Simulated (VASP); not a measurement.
VASP runs on InN (space group P6_3mc) share one base input (PBEsol GGA, plane waves, VASP's PBE PAW potentials (set 64)) and change the settings named in each case.

**POSCAR**
```
InN
1
    3.5655330000     0.0000000000     0.0000000000
   -1.7827660000     3.0878420000     0.0000000000
    0.0000000000     0.0000000000     5.7566370000
In N
2 2
Direct
  0.6666670000   0.3333330000   0.5004800000
  0.3333330000   0.6666670000   0.0004800000
  0.6666670000   0.3333330000   0.8795200000
  0.3333330000   0.6666670000   0.3795200000
```

**KPOINTS**
```
Automatic mesh
0
G
 7 7 4
```

**INCAR**
```
# general
SYSTEM   =  InN
PREC     =  Accurate
ENCUT    =  400
LREAL    =  .FALSE.
LASPH    =  .TRUE.

# electronic loop
EDIFF    =  1E-6
NELM     =  100
ALGO     =  Normal
LMAXMIX  =  4

# smearing
ISMEAR   =  1
SIGMA    =  0.136

# functional
GGA      =  PS

# ions
ISIF     =  2

# output
LWAVE    =  .FALSE.
LCHARG   =  .FALSE.
```

POTCAR, in this order: In_d N (PBE.64 set). Program: vasp_std.

| change | E(σ→0) (eV/atom) | pressure (GPa) |
|---|---|---|
| base run | -5.7878 | -5.08 |
| EDIFF = 1E-01 | -5.7901 | -4.37 |
| EDIFF = 1E-02 | -5.7877 | -5.04 |
| EDIFF = 1E-03 | -5.7878 | -5.34 |
| EDIFF = 1E-04 | -5.7878 | -4.93 |
| EDIFF = 1E-05 | -5.7878 | -5.10 |
| EDIFF = 1E-06 | -5.7878 | -5.08 |
| EDIFF = 1E-08 | -5.7878 | -5.06 |
| EDIFF = 1E-10 | -5.7878 | -5.06 |
| EDIFF = 1E-12 (not converged) | -5.7878 | -5.06 |

At loose thresholds the pressure carries a leftover error from stopping the electronic loop early, and it can have either sign: -4.37 GPa at 1E-01 and -5.34 GPa at 1E-03, against -5.06 GPa at 1E-08 and 1E-10. The energy settles sooner than the pressure.

Energies of different potentials or functionals have different zeros.  Unless said otherwise, spin-orbit coupling is left out, though it shifts the bands of the heavy elements here. At 400 eV the pressure can carry a Pulay error.

Left out are runs that ran out of time, are held back, or changed the cell or the kind of run, fixed moments of cells without a moment, rows past the twelfth, gaps on odd meshes, pressures of charged cells and columns that move by less than the noise.

The structure comes from a computed database's InN entry; how it stands against other phases isn't given here. The cell was not relaxed at this level, its lattice was scaled by up to 2.5 %.
